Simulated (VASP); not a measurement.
A convergence study with VASP on PbTiO3 (space group no. 221 when undisturbed): one setting is varied, all else stays as given below, so the limit is that of these other settings. One atom is moved off its site, so that forces are finite.

```yaml
crystal:
  lattice:
    - [3.98985, 0.00000, 0.00000]
    - [0.00000, 3.98985, 0.00000]
    - [0.00000, 0.00000, 3.98985]
  atoms:
    - { symbol: Ti, position: [0.50000, 0.50000, 0.51253] }
    - { symbol: Pb, position: [0.00000, 0.00000, 0.00000] }
    - { symbol: O, position: [0.50000, 0.00000, 0.50000] }
    - { symbol: O, position: [0.00000, 0.50000, 0.50000] }
    - { symbol: O, position: [0.50000, 0.50000, 0.00000] }
```

These are PBE GGA, VASP's PBE PAW potentials (set 64) (plane waves; VASP) values and carry that method's errors. The tightest run used: 400 eV cut-off, 13×13×13 Γ-centred mesh, Fermi-Dirac smearing of 0.020 eV, potentials Ti_sv Pb_d O.

Unless said otherwise, spin-orbit coupling is left out, though it shifts the bands of the heavy elements here. Gaps are read on the run's mesh, which can miss a band edge.

Q: The settings run are 2×2×2 mesh; 3×3×3 mesh; 4×4×4 mesh; 5×5×5 mesh; 7×7×7 mesh; 8×8×8 mesh; 9×9×9 mesh; 10×10×10 mesh; 11×11×11 mesh; 12×12×12 mesh; 13×13×13 mesh. From which on does the energy per atom stay within 0.01 eV/atom of the tightest run?

A: From 4×4×4 mesh on: it is off by 0.0037 there and by no more than 0.01 in any finer run, while 3×3×3 mesh is off by 0.0133.
| setting | E (eV/atom) | pressure (GPa) | largest force (eV/Å) | gap on the mesh (eV) | irreducible k-points | difference judged (eV/atom) |
|---|---|---|---|---|---|---|
| 2×2×2 mesh | -7.3924 | -4.92 | 1.159 | 1.338 | 6 | 0.1596 |
| 3×3×3 mesh | -7.5388 | -7.05 | 0.259 | 2.151 | 6 | 0.0133 |
| 4×4×4 mesh | -7.5484 | -7.30 | 0.180 | 1.657 | 18 | 0.0037 |
| 5×5×5 mesh | -7.5516 | -7.39 | 0.162 | 1.991 | 18 | 0.0005 |
| 7×7×7 mesh | -7.5521 | -7.39 | 0.157 | 1.849 | 40 | 0.0000 |
| 8×8×8 mesh | -7.5522 | -7.41 | 0.157 | 1.673 | 75 | 0.0001 |
| 9×9×9 mesh | -7.5523 | -7.37 | 0.156 | 1.783 | 75 | 0.0002 |
| 10×10×10 mesh | -7.5520 | -7.40 | 0.156 | 1.673 | 126 | 0.0001 |
| 11×11×11 mesh | -7.5519 | -7.41 | 0.157 | 1.748 | 126 | 0.0002 |
| 12×12×12 mesh | -7.5520 | -7.40 | 0.157 | 1.673 | 196 | 0.0001 |
| 13×13×13 mesh | -7.5521 | -7.39 | 0.156 | 1.727 | 196 | 0.0000 |

Left out are rungs that failed or repeat a setting and relaxations that didn't move; long series are thinned to 24 rows.

The structure is a typed PbTiO3 crystal (space group no. 221). The cell was not relaxed at this level, it is distorted from the ideal structure.
